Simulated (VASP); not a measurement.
Input:

```cif
data_InN
_chemical_formula_sum 'In1 N1'
_space_group_name_H-M_alt 'P 1'
_space_group_IT_number 1
_cell_length_a 3.57238
_cell_length_b 3.57238
_cell_length_c 3.57238
_cell_angle_alpha 60.000
_cell_angle_beta 60.000
_cell_angle_gamma 60.000
loop_
_space_group_symop_operation_xyz
  'x, y, z'
loop_
_atom_site_label
_atom_site_type_symbol
_atom_site_fract_x
_atom_site_fract_y
_atom_site_fract_z
_atom_site_occupancy
In1 In 0.00000 0.00000 0.00000 1
N1 N 0.25000 0.25000 0.25000 1
```

All values below come from PBE GGA, VASP's PBE PAW potentials (set 64) (plane waves; VASP). Settings: 600 eV cut-off, 12×12×12 Γ-centred mesh, first-order Methfessel-Paxton smearing of 0.10 eV, potentials In_d N.

Each relaxation starts from this cell; other phases were not tried.

Problem. The cell is relaxed at 1 GPa. What happens?

Solution. The volume per atom goes from 16.12 to 15.98 Å³ (-0.9 %), and the cell becomes a = b = c = 5.0373 Å, α = β = γ = 90.00°, space group F-43m.

Problem. The cell is relaxed at 10 GPa. What happens?

Solution. The volume per atom goes from 16.12 to 15.01 Å³ (-6.9 %), and the cell becomes a = b = c = 4.9339 Å, α = β = γ = 90.00°, space group F-43m.

Failed runs are left out, and for metals the shear rows, which the mesh's noise covers.

The compound is InN in the zinc blende structure, a metastable form; wurtzite is the usual one.
